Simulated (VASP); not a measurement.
# InBi (P6_3/mmc) in VASP: a series of runs

InBi is run at these levels: PBE, r2SCAN; tasks: single point.

Everything below comes from runs of VASP 6.6.1. Logs are shortened: lines on timing, memory, paths and dates and some standing lists are left out, and cuts for length are marked.

**1. The cell of the first run**

It takes space group P6_3/mmc (No. 194, hexagonal). Conventional cell: a = 5.206 Å, b = 5.206 Å, c = 6.311 Å, α = 90.00°, β = 90.00°, γ = 120.00°. Within 4.0 Å of In (site symmetry -6m2) lie 5 Bi at 3.01 to 3.16 Å. Bi (site symmetry -6m2) has 5 In at 3.01 to 3.16 Å within 4.0 Å.

**2. Single point, PBE**

The input, INCAR:

```
  ALGO = Normal
  EDIFF = 1E-7
  ENCUT = 520
  GGA = PE
  ISIF = 2
  ISMEAR = -1
  LASPH = T
  LCHARG = F
  LREAL = F
  LWAVE = F
  NBANDS = 36
  NELM = 100
  PREC = Accurate
  SIGMA = 0.02
```

The input, KPOINTS:

```
k-points
0
Gamma
  6 6 4
```

The input, POSCAR:

```
InBi
1.0
    5.2058142268      0.0000000000      0.0000000000
   -2.6029071134      4.5083673678      0.0000000000
    0.0000000000      0.0000000000      6.3110042725
In Bi
2 2
Direct
    0.3333333333      0.6666666667      0.2500000000
    0.6666666667      0.3333333333      0.7500000000
    0.6666666667      0.3333333333      0.2500000000
    0.3333333333      0.6666666667      0.7500000000
```

Potentials or basis: VASP PAW PBE potentials, release 64 (In_d, Bi_d).

Run with:

```
cat potpaw_PBE.64/In_d/POTCAR potpaw_PBE.64/Bi_d/POTCAR > POTCAR
mpirun -np 1 vasp_std > vasp.out
```

OUTCAR:

```text
EDIFF = 1E-7
   ENCUT = 520
   GGA = PE
   ISIF = 2
   ISMEAR = -1
   LASPH = T
   LREAL = F
   NELM = 100
   PREC = Accurate

 ion  position               nearest neighbor table
   1  0.333  0.667  0.250-   3 3.01   3 3.01   3 3.01   4 3.16   4 3.16
   2  0.667  0.333  0.750-   4 3.01   4 3.01   4 3.01   3 3.16   3 3.16
   3  0.667  0.333  0.250-   1 3.01   1 3.01   1 3.01   2 3.16   2 3.16
   4  0.333  0.667  0.750-   2 3.01   2 3.01   2 3.01   1 3.16   1 3.16

  LATTYP: Found a hexagonal cell.
 ALAT       =     5.2058142268
 C/A-ratio  =     1.2122991712

  Lattice vectors:

 A1 = (   5.2058142268,   0.0000000000,   0.0000000000)
 A2 = (  -2.6029071134,   4.5083673678,   0.0000000000)
 A3 = (   0.0000000000,   0.0000000000,   6.3110042725)

Analysis of symmetry for initial positions (statically):
=====================================================================
 Subroutine PRICEL returns:
 Original cell was already a primitive cell.

 Routine SETGRP: Setting up the symmetry group for a
 hexagonal supercell.

 Subroutine GETGRP returns: Found 24 space group operations
 (whereof 12 operations were pure point group operations)
 out of a pool of 24 trial point group operations.

The static configuration has the point symmetry D_3d.
 The point group associated with its full space group is D_6h.

Analysis of symmetry for dynamics (positions and initial velocities):
=====================================================================
 Subroutine PRICEL returns:
 Original cell was already a primitive cell.

 Routine SETGRP: Setting up the symmetry group for a
 hexagonal supercell.

 Subroutine GETGRP returns: Found 24 space group operations
 (whereof 12 operations were pure point group operations)
 out of a pool of 24 trial point group operations.

The dynamic configuration has the point symmetry D_3d.
 The point group associated with its full space group is D_6h.

 Subroutine INISYM returns: Found 24 space group operations
 (whereof 12 operations are pure point group operations),
 and found     1 'primitive' translations

----------------------------------------------------------------------------------------

                                     Primitive cell

  volume of cell :     148.1175

  direct lattice vectors                    reciprocal lattice vectors
     5.205814227  0.000000000  0.000000000     0.192092909  0.110904893  0.000000000
    -2.602907113  4.508367368  0.000000000     0.000000000  0.221809786  0.000000000
     0.000000000  0.000000000  6.311004272     0.000000000  0.000000000  0.158453387

  length of vectors
     5.205814227  5.205814227  6.311004272     0.221809786  0.221809786  0.158453387

  position of ions in fractional coordinates (direct lattice)
     0.333333333  0.666666667  0.250000000
     0.666666667  0.333333333  0.750000000
     0.666666667  0.333333333  0.250000000
     0.333333333  0.666666667  0.750000000

  ion indices of the primitive-cell ions
   primitive index   ion index
                 1           1
                 2           2
                 3           3
                 4           4

----------------------------------------------------------------------------------------

 KPOINTS: k-points

Automatic generation of k-mesh.
 Grid dimensions read from file:
 generate k-points for:    6    6    4

 Generating k-lattice:

  Cartesian coordinates                     Fractional coordinates (reciprocal lattice)
     0.032015485  0.018484149  0.000000000     0.166666667  0.000000000  0.000000000
     0.000000000  0.036968298  0.000000000     0.000000000  0.166666667  0.000000000
     0.000000000  0.000000000  0.039613347     0.000000000  0.000000000  0.250000000

  Length of vectors
     0.036968298  0.036968298  0.039613347

  Shift w.r.t. Gamma in fractional coordinates (k-lattice)
     0.000000000  0.000000000  0.000000000

 Subroutine IBZKPT returns following result:
 ===========================================

 Found     21 irreducible k-points:

 Following reciprocal coordinates:
            Coordinates               Weight
  0.000000  0.000000  0.000000      1.000000
  0.166667  0.000000  0.000000      6.000000
  0.333333  0.000000  0.000000      6.000000
  0.500000  0.000000  0.000000      3.000000
  0.166667  0.166667  0.000000      6.000000
  0.333333  0.166667  0.000000     12.000000
[... 13 lines left out ...]
  0.333333  0.166667  0.500000     12.000000
  0.333333  0.333333  0.500000      2.000000
   k-points           NKPTS =     21   k-points in BZ     NKDIM =     21   number of bands    NBANDS=     36
   number of dos      NEDOS =    301   number of ions     NIONS =      4
   total plane-waves  NPLWV =  76800
   dimension x,y,z NGX =    40 NGY =   40 NGZ =   48
   dimension x,y,z NGXF=    80 NGYF=   80 NGZF=   96
   ions per type =               2   2
   NGX,Y,Z   is equivalent  to a cutoff of  12.77, 12.77, 12.64 a.u.
   NGXF,Y,Z  is equivalent  to a cutoff of  25.55, 25.55, 25.29 a.u.
 SYSTEM =  unknown system
   PREC   = accura    normal or accurate (medium, high low for compatibility)
   ISTART =      0    job   : 0-new  1-cont  2-samecut
   ICHARG =      2    charge: 1-file 2-atom 10-const
   ISPIN  =      1    spin polarized calculation?
   LNONCOLLINEAR =      F non collinear calculations
   LSORBIT =      F    spin-orbit coupling
   LASPH  =      T    aspherical Exc in radial PAW
   ENCUT  =  520.0 eV  38.22 Ry    6.18 a.u.   9.68  9.68 11.73*2*pi/ulx,y,z
   NELM   =    100;   NELMIN=  2; NELMDL= -5     # of ELM steps
   EDIFF  = 0.1E-06   stopping-criterion for ELM
   LREAL  =      F    real-space projection
   EDIFFG = 0.1E-05   stopping-criterion for IOM
   NSW    =      0    number of steps for IOM
   IBRION =     -1    ionic relax: 0-MD 1-quasi-New 2-CG
   NFREE  =      0    steps in history (QN), initial steepest desc. (CG)
   ISIF   =      2    stress and relaxation
   ISYM   =      2    0-nonsym 1-usesym 2-fastsym
   POTIM  = 0.5000    time-step for ionic-motion
   TEBEG  =    0.0;   TEEND  =   0.0 temperature during run
   PSTRESS=    0.0 pullay stress
   NELECT =      56.0000    total number of electrons
   NUPDOWN=      -1.0000    fix difference up-down
   EMIN   =  10.00;   EMAX   =-10.00  energy-range for DOS
   EFERMI =   0.00;   METHOD = LEGACY
   ISMEAR =    -1;   SIGMA  =   0.02  broadening in eV -4-tet -1-fermi 0-gaus
   EFERMI_NEDOS =   21; number of points for ismear=-14 and -15
   IALGO  =     38    algorithm
   IMIX   =      4    mixing-type and parameters
     AMIX     =   0.40;   BMIX     =  1.00
     AMIX_MAG =   1.60;   BMIX_MAG =  1.00
  volume/ion in A,a.u.               =      37.03       249.89
  Fermi-wavevector in a.u.,A,eV,Ry     =   1.183774  2.237008 19.066119  1.401320
  Thomas-Fermi vector in A             =   2.320001
   LORBIT       =      0    0 simple, 1 ext, 2 COOP (PROOUT), +10 PAW based schemes
   GGA     = PE    functional components
   LHFCALC =     F    Hartree Fock is set to
   AEXX    =    0.0000 exact exchange contribution
   IVDW    =     0    specifies the selected vdW correction
   LEPSILON=     F    determine dielectric tensor
   LRPA    =     F    only Hartree local field effects (RPA)
 non-spin polarized calculation
  energy-cutoff  :      520.00
  volume of cell :      148.12
 maximum number of plane-waves:      4019
 NGX is ok and might be reduce to    40
   NGX = 19   NGY = 19   NGZ = 23

 number of electron      55.9999993 magnetization

 Free energy of the ion-electron system (eV)
  ---------------------------------------------------
  ext. energy  EPLUGINS =         0.00000000
  ---------------------------------------------------
  free energy    TOTEN  =       -12.31957183 eV

  energy without entropy =      -12.31431669  energy(sigma->0) =      -12.31694426

 E-fermi :   4.8682     XC(G=0):  -8.7003

 val. band max:        4.7741192808   @ k =   0.0000   0.0000   0.0000
 cond. band min:       4.8690854116   @ k =   0.3333   0.0000   0.2500
 fundamental gap:      0.0949661308
 Fermi energy:         4.8681524663

 k-point     1 :       0.0000    0.0000    0.0000
  band No.  band energies     occupation
      1     -17.6585      2.00000
      2     -17.6546      2.00000
      3     -17.6288      2.00000
      4     -17.6288      2.00000
      5     -17.6226      2.00000
      6     -17.6226      2.00000
[... 28 lines left out ...]
     35       9.3832      0.00000
     36      10.6401      0.00000

 k-point     2 :       0.1667    0.0000    0.0000
  band No.  band energies     occupation
      1     -17.6580      2.00000
      2     -17.6545      2.00000
      3     -17.6294      2.00000
      4     -17.6281      2.00000
      5     -17.6238      2.00000
      6     -17.6234      2.00000
[... 28 lines left out ...]
     35      10.4418      0.00000
     36      10.4963      0.00000

 k-point     3 :       0.3333    0.0000    0.0000
  band No.  band energies     occupation
      1     -17.6569      2.00000
      2     -17.6544      2.00000
      3     -17.6304      2.00000
      4     -17.6266      2.00000
      5     -17.6256      2.00000
      6     -17.6241      2.00000
[... 28 lines left out ...]
     35      10.1918      0.00000
     36      11.2427      0.00000
[... 625 lines left out ...]
 k-point    20 :       0.3333    0.1667    0.5000
  band No.  band energies     occupation
      1     -17.6519      2.00000
      2     -17.6519      2.00000
      3     -17.6260      2.00000
      4     -17.6260      2.00000
      5     -17.6245      2.00000
      6     -17.6245      2.00000
[... 28 lines left out ...]
     35      11.0337      0.00000
     36      11.0337      0.00000

 k-point    21 :       0.3333    0.3333    0.5000
  band No.  band energies     occupation
      1     -17.6517      2.00000
      2     -17.6517      2.00000
      3     -17.6260      2.00000
      4     -17.6260      2.00000
      5     -17.6233      2.00000
      6     -17.6233      2.00000
[... 28 lines left out ...]
     35      10.0313      0.00000
     36      10.0313      0.00000

------------------------ aborting loop because EDIFF is reached ----------------------------------------

  FORCE on cell =-STRESS in cart. coord.  units (eV):
  Direction    XX          YY          ZZ          XY          YZ          ZX
  --------------------------------------------------------------------------------------
  -------------------------------------------------------------------------------------
  Total        1.1843955      1.1843955      0.9489992      0.0000000      0.0000000      0.0000000
  in kB       12.8115271     12.8115271     10.2652604      0.0000000      0.0000000      0.0000000
  external PRESSURE =      11.9627715 kB  Pullay stress =       0.0000000 kB

 VOLUME and BASIS-vectors are now :
 -----------------------------------------------------------------------------
  energy-cutoff  :      520.00
  volume of cell :      148.12
      direct lattice vectors                 reciprocal lattice vectors
     5.205814227  0.000000000  0.000000000     0.192092909  0.110904893  0.000000000
    -2.602907113  4.508367368  0.000000000     0.000000000  0.221809786  0.000000000
     0.000000000  0.000000000  6.311004272     0.000000000  0.000000000  0.158453387

 POSITION                                       TOTAL-FORCE (eV/Angst)
 -----------------------------------------------------------------------------------
     -0.00000      3.00558      1.57775         0.000000     -0.000000      0.000000
      2.60291      1.50279      4.73325        -0.000000      0.000000      0.000000
      2.60291      1.50279      1.57775        -0.000000     -0.000000      0.000000
     -0.00000      3.00558      4.73325         0.000000      0.000000      0.000000
 -----------------------------------------------------------------------------------
    total drift:                                0.000000     -0.000000      0.000000

  FREE ENERGIE OF THE ION-ELECTRON SYSTEM (eV)
  ---------------------------------------------------
  free  energy   TOTEN  =       -12.3195718253 eV

  energy  without entropy=      -12.3143166861  energy(sigma->0) =      -12.31694426
```

Run time: 2.5 min. Hardware: 1 thread of Intel Xeon Platinum 8259CL at 2.50GHz (Skylake/Cascade Lake), shared host; peak memory 0.3 GiB.

What came out:

- Free energy: -12.3196 eV
- Pressure: 1.2 GPa
- Band gap on the k mesh: zero (bands 28 and 29 overlap by 1.38 eV)

Levels at points of the mesh, in eV from the Fermi level:
```csv
k point,band 25,band 26,band 27,band 28,band 29,band 30,band 31,band 32
"(0.00, 0.00, 0.00)",-1.97,-1.94,-1.94,-0.09,-0.09,0.00,2.15,2.15
"(0.50, 0.00, 0.00)",-2.90,-2.82,-1.75,-0.74,-0.72,1.66,4.39,4.68
"(0.00, 0.00, 0.50)",-1.12,-1.12,-1.12,-1.12,0.38,0.38,2.79,2.79
"(0.50, 0.00, 0.50)",-1.96,-1.96,-0.42,-0.42,1.39,1.39,2.51,2.51
```

Caveat: spin-orbit coupling is left out, which moves the levels of the heavy elements.

**3. Single point, r2SCAN**

POSCAR is that of step 2.

The input, INCAR.step1:

```
PREC = Accurate
ENCUT = 520
ISMEAR = -1
SIGMA = 0.02
LREAL = F
LASPH = T
NELM = 100
NBANDS = 36
GGA = PE
ALGO = Normal
EDIFF = 1E-4
LWAVE = T
LCHARG = F
```

The input, INCAR.step2:

```
PREC = Accurate
ENCUT = 520
EDIFF = 1E-6
ISMEAR = -1
SIGMA = 0.02
LREAL = F
LASPH = T
NELM = 100
ALGO = Normal
ISIF = 2
LWAVE = F
LCHARG = T
METAGGA = R2SCAN
LMIXTAU = T
LELF = T
LVHAR = T
NBANDS = 36
ISTART = 1
```

The input, KPOINTS:

```
regular mesh
0
Gamma
  6 6 4
```

Potentials or basis: VASP PAW PBE potentials, release 64 (In_d, Bi_d).

Run with:

```
cat potpaw_PBE.64/In_d/POTCAR potpaw_PBE.64/Bi_d/POTCAR > POTCAR
cp INCAR.step1 INCAR
mpirun -np 1 vasp_std > vasp.out
cp INCAR.step2 INCAR
mpirun -np 1 vasp_std > vasp.out
```

Run time: 9.9 min. Hardware: 1 thread of Intel Xeon Platinum 8259CL at 2.50GHz (Skylake/Cascade Lake), shared host; peak memory 0.34 GiB.

The run converged. Its results:

```yaml
Free_energy: -161.7481 eV
Pressure: -0.1 GPa
Band_gap_on_the_k_mesh: zero (bands 28 and 29 overlap by 1.33 eV)
```

Levels at points of the mesh, in eV from the Fermi level:
```
           k point  band 24  band 25  band 26  band 27  band 28  band 29  band 30  band 31  band 32  band 33
(0.00, 0.00, 0.00)    -3.56    -2.05    -2.05    -1.74    -0.16    -0.16    -0.05     2.34     2.34     4.67
(0.50, 0.00, 0.00)    -4.76    -3.04    -2.97    -1.85    -0.82    -0.69     1.84     4.71     4.93     5.48
(0.00, 0.00, 0.50)    -3.99    -1.21    -1.21    -1.21    -1.21     0.48     0.48     3.00     3.00     3.00
(0.50, 0.00, 0.50)    -6.09    -2.08    -2.08    -0.42    -0.42     1.53     1.53     2.76     2.76     5.77
```

Caveat: the PAW data sets were made with another functional, which shifts forces and pressure a little; spin-orbit coupling is left out, which moves the levels of the heavy elements.

The gap in the log of VASP goes by the Fermi energy; the results here count the filled bands.